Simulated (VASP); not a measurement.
A run of VASP 6.6.1 is set up as follows.

INCAR

```
SYSTEM = Li
PREC = Accurate
ENCUT = 520
EDIFF = 1E-6
ISMEAR = -1
SIGMA = 0.1
LREAL = .False.
LASPH = .True.
NELM = 80
ALGO = Normal
ISIF = 2
LWAVE = .False.
LCHARG = .False.
GGA = B5
ALDAX = 1.0
AGGAX = 1.0
AGGAC = 1.0
ALDAC = 0.0
NBANDS = 8
```

Contents of KPOINTS:

```
regular mesh
0
Gamma
  21 21 21
  0 0 0
```

Contents of POSCAR:

```
Li
1.0
    0.0000000000      2.1551375396      2.1551375396
    2.1551375396      0.0000000000      2.1551375396
    2.1551375396      2.1551375396      0.0000000000
Li
1
Direct
    0.0000000000      0.0000000000      0.0000000000
```

Potentials or basis: VASP PAW PBE potentials, release 64 (Li_sv).

Run with:

```sh
$ cat potpaw_PBE.64/Li_sv/POTCAR > POTCAR
$ mpirun -np 1 vasp_std > vasp.out
```

Problem. What does it give for the band gap on the k mesh?

Solution. Zero (an odd number of electrons rules out a gap without spin polarisation).

Cost: the BLYP single point behind this took 13 s of wall time on one MPI rank of Intel Xeon Platinum 8488C (Sapphire Rapids). The host was shared, so the time is rough.
